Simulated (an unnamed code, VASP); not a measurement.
# Two plane-wave programs on NaAl

The input INCAR:

```
SYSTEM = NaAl
PREC     = Accurate       ! precision mode
ENCUT    = 600            ! plane-wave cutoff, eV
EDIFF    = 1E-6           ! SCF threshold, eV
ISMEAR   = 0              ! smearing method
SIGMA    = 0.1            ! smearing width, eV
LREAL    = .False.        ! projectors in reciprocal space
LASPH    = .True.         ! aspherical terms in the spheres
NELM     = 100            ! most SCF steps
ALGO     = Normal         ! electronic algorithm
ISIF     = 3              ! what is computed and relaxed
LWAVE    = .False.        ! write WAVECAR
LCHARG   = .False.        ! write CHGCAR
GGA      = PE             ! functional
IBRION   = 2              ! ionic algorithm
NSW      = 90             ! ionic steps
EDIFFG   = -0.04          ! ionic threshold
```

File KPOINTS:

```
regular mesh
0
Gamma
  6 6 6
  0 0 0
```

File POSCAR:

```
NaAl
1.0
    3.3234359248      0.0000000000      0.0000000000
    0.0000000000      3.3234359248      0.0000000000
    0.0000000000      0.0000000000      3.3234359248
Na Al
1 1
Direct
    0.0000000000      0.0000000000      0.0000000000
    0.5000000000      0.5000000000      0.5000000000
```

Input for the unnamed code:

```yaml
crystal:
  lattice:
    - [3.3234359248, 0.0, 0.0]
    - [0.0, 3.3234359248, 0.0]
    - [0.0, 0.0, 3.3234359248]
  atoms:
    - { symbol: Na, position: [0.0, 0.0, 0.0] }
    - { symbol: Al, position: [0.5, 0.5, 0.5] }
basis:
  ecutwfc: 420
kpoints:
  mp_grid: { grid: [6, 6, 6] }
hamiltonian:
  xc: pbe
scf:
  occupations: { method: gaussian, width: 0.1 }
  lower_state_search: "off"
output:
  forces: true
  stress: true
  eigenvalues: true
relax:
  adjacent_minimum: "off"
  f_tol: 0.04
  max_steps: 70
  cell: { stress_tol: 0.4 }
```

Alike in both runs: task relaxation of cell and atoms; functional PBE; k mesh 6 × 6 × 6; occupations gaussian, width 0.1 eV; no spin polarisation.

|  | VASP | unnamed code |
| --- | --- | --- |
| version | VASP 6.6.1 | unnamed code |
| potentials or method | VASP PAW PBE potentials, release 64 (Na_pv, Al) | scalar-relativistic, plane waves, PAW |
| plane-wave cutoff (eV) | 600 | 420 |
| valence electrons in the cell | 10 | 12 |

|  | VASP | unnamed code | unnamed code less VASP |
| --- | --- | --- | --- |
| gap on the k mesh at the Fermi level, each at its own relaxed structure (eV) | none | none | - |
| relaxed volume (Å³/atom) | 23.46 | 23.24 | -0.215 |
| relaxed cell length with the largest relative difference (Å) | 3.607 | 3.596 | -0.0111 |
| energy change over the relaxation (meV/atom) | -137 | -136 | +1.2 |

A gap of «none» marks a metal or a gap that the smearing closes. The two sets of potentials don't hold the same shells in valence.

Caveats: the volume moved by over 15 % (VASP).

Time and hardware:

- unnamed code: 4.2 s of wall time on 1 thread of an Intel Xeon Platinum 8488C (Sapphire Rapids), started by `dft run input.yaml --threads 1 --pin off --max-ram 2560MiB --backend cpu --events-out ev --progress --plain --runs-dir out`.

Each time is that of a single run on a host shared with other jobs, which can slow it. The unnamed code's time covers its whole relaxation, of 5 steps. The unnamed code was a development build. These times show the scale of the cost.
